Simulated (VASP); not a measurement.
Level of theory: PBE GGA, VASP's PBE PAW potentials (set 64) (plane waves; VASP 6.6.1).

Input for VASP

### INCAR
```
! general
SYSTEM  = Ir(211) slab
PREC    = Normal
ENCUT   = 400
LREAL   = .FALSE.
LASPH   = .TRUE.

! electronic loop
EDIFF   = 1E-6
NELM    = 100
NELMIN  = 4
ALGO    = Normal
LMAXMIX = 6

! smearing
ISMEAR  = 1
SIGMA   = 0.1

! functional
GGA     = PE

! output
LWAVE   = .FALSE.
LCHARG  = .FALSE.
LORBIT  = 11
LVHAR   = .TRUE.

! other
LDIPOL  = .TRUE.
IDIPOL  = 3
DIPOL   = 0.5 0.5 0.5
```

### POSCAR
```
Ir(211) slab
1
    6.7062055788     0.0000000000     0.0000000000
    0.0000000000     2.7377969646     0.0000000000
    0.0000000000     0.0000000000    24.6083420065
Ir
12
Direct
  0.6784511811   0.2500000000   0.3300837463
  0.0006155309   0.7500000000   0.3586473808
  0.3313506316   0.2500000000   0.3837501132
  0.6633985575   0.7500000000   0.4216143099
  0.0031767331   0.2500000000   0.4531806574
  0.3349086291   0.7500000000   0.4832919566
  0.6650913709   0.2500000000   0.5167080434
  0.9968232669   0.7500000000   0.5468193426
  0.3366014425   0.2500000000   0.5783856901
  0.6686493684   0.7500000000   0.6162498868
  0.9993844691   0.2500000000   0.6413526192
  0.3215488189   0.7500000000   0.6699162537
```

### KPOINTS
```
Regular mesh
0
gamma
 4 10 1
0 0 0
```

POTCAR, in this order: Ir (PBE.64 set). Program: vasp_std. Read from the step before: WAVECAR.

The resulting files:

### OUTCAR
```
 ion  position               nearest neighbor table
   1  0.678  0.250  0.330-   4 2.64   4 2.64   2 2.65   2 2.65   3 2.68
   2  0.001  0.750  0.359-   1 2.65   1 2.65   3 2.68   3 2.68   5 2.70   5 2.70   4 2.74
   3  0.331  0.250  0.384-   1 2.68   2 2.68   2 2.68   4 2.78   4 2.78   5 2.79   6 2.81   6 2.81
  LATTYP: Found a simple orthorhombic cell.
 ALAT       =     2.7377969646
 B/A-ratio  =     2.4494897414
 C/A-ratio  =     8.9883736174
 Subroutine PRICEL returns:
 Original cell was already a primitive cell.
 Subroutine GETGRP returns: Found  4 space group operations
The static configuration has the point symmetry S_2 .
 The point group associated with its full space group is C_2h.
The dynamic configuration has the point symmetry S_2 .
 Subroutine INISYM returns: Found  4 space group operations
 Subroutine IBZKPT returns following result:
 Found     18 irreducible k-points:

 Following reciprocal coordinates:
            Coordinates               Weight
  0.000000  0.000000  0.000000      1.000000
  0.250000  0.000000  0.000000      2.000000
  0.500000  0.000000  0.000000      1.000000
  0.000000  0.100000  0.000000      2.000000
  0.250000  0.100000  0.000000      4.000000
...
```

OSZICAR:
```
       N       E                     dE             d eps       ncg     rms          rms(c)
DAV:   1    -0.100069736248E+03   -0.10007E+03   -0.94263E-03  4408   0.637E-01    0.492E-01
DAV:   2    -0.100126144116E+03   -0.56408E-01   -0.26680E-01  4424   0.347E+00    0.226E+00
DAV:   3    -0.100066297632E+03    0.59846E-01   -0.16341E-01  4432   0.288E+00    0.916E-02
DAV:   4    -0.100066636396E+03   -0.33876E-03   -0.40049E-03  3192   0.245E-01    0.459E-02
DAV:   5    -0.100066637716E+03   -0.13197E-05   -0.23048E-04  3728   0.945E-02    0.202E-02
DAV:   6    -0.100066635885E+03    0.18306E-05   -0.22060E-05  3264   0.365E-02    0.163E-02
DAV:   7    -0.100066636073E+03   -0.18852E-06   -0.21481E-06  1760   0.980E-03
   1 F= -.10006664E+03 E0= -.10006344E+03  d E =-.960109E-02
```

**OUTCAR**
```
------------------------ aborting loop because EDIFF is reached ----------------------------------------
  FORCE on cell =-STRESS in cart. coord.  units (eV):
  Direction    XX          YY          ZZ          XY          YZ          ZX
  --------------------------------------------------------------------------------------
  Total       -6.8938678     -9.2507697      0.0188872      0.0000000      0.0000000     -0.1702336
  in kB      -24.4462967    -32.8040903      0.0669759      0.0000000      0.0000000     -0.6036643
  external PRESSURE =     -19.0611370 kB  Pullay stress =       0.0000000 kB
  volume of cell :      451.81
      direct lattice vectors                 reciprocal lattice vectors
     6.706205579  0.000000000  0.000000000     0.149115620  0.000000000  0.000000000
     0.000000000  2.737796965  0.000000000     0.000000000  0.365257180  0.000000000
     0.000000000  0.000000000 24.608342006     0.000000000  0.000000000  0.040636626
 POSITION                                       TOTAL-FORCE (eV/Angst)
 -----------------------------------------------------------------------------------
      4.54983      0.68445      8.12281         0.002222      0.000000      0.010158
      0.00413      2.05335      8.82572         0.004840     -0.000000     -0.016206
      2.22211      0.68445      9.44345         0.008826      0.000000      0.001957
      4.44889      2.05335     10.37523         0.009671      0.000000     -0.009956
      0.02130      0.68445     11.15202         0.007522     -0.000000     -0.001357
      2.24597      2.05335     11.89301         0.003903     -0.000000      0.000409
      4.46024      0.68445     12.71533        -0.003903      0.000000     -0.000409
      6.68490      2.05335     13.45632        -0.007522      0.000000      0.001357
      2.25732      0.68445     14.23311        -0.009671      0.000000      0.009956
      4.48410      2.05335     15.16489        -0.008826      0.000000     -0.001957
      6.70208      0.68445     15.78262        -0.004840      0.000000      0.016206
      2.15637      2.05335     16.48553        -0.002222     -0.000000     -0.010158
 -----------------------------------------------------------------------------------
    total drift:                                0.000000      0.000000      0.000000
  FREE ENERGIE OF THE ION-ELECTRON SYSTEM (eV)
  ---------------------------------------------------
  free  energy   TOTEN  =      -100.0666360735 eV

  energy  without entropy=     -100.0570349796  energy(sigma->0) =     -100.06343571

 total charge

# of ion       s       p       d       tot
------------------------------------------
    1        0.670   0.470   6.963   8.102
    2        0.677   0.597   6.909   8.183
    3        0.655   0.592   6.906   8.153
    4        0.667   0.717   6.953   8.337
    5        0.663   0.708   6.962   8.333
    6        0.660   0.706   6.938   8.304
    7        0.660   0.706   6.938   8.304
    8        0.663   0.708   6.962   8.333
    9        0.667   0.717   6.953   8.337
   10        0.655   0.592   6.906   8.153
   11        0.677   0.597   6.909   8.183
   12        0.670   0.470   6.963   8.102
--------------------------------------------------
tot          7.984   7.580  83.259  98.823
```
(Selected blocks of OUTCAR.)

The cell is a thin slab with vacuum, built from Ir (fcc): (211) face.
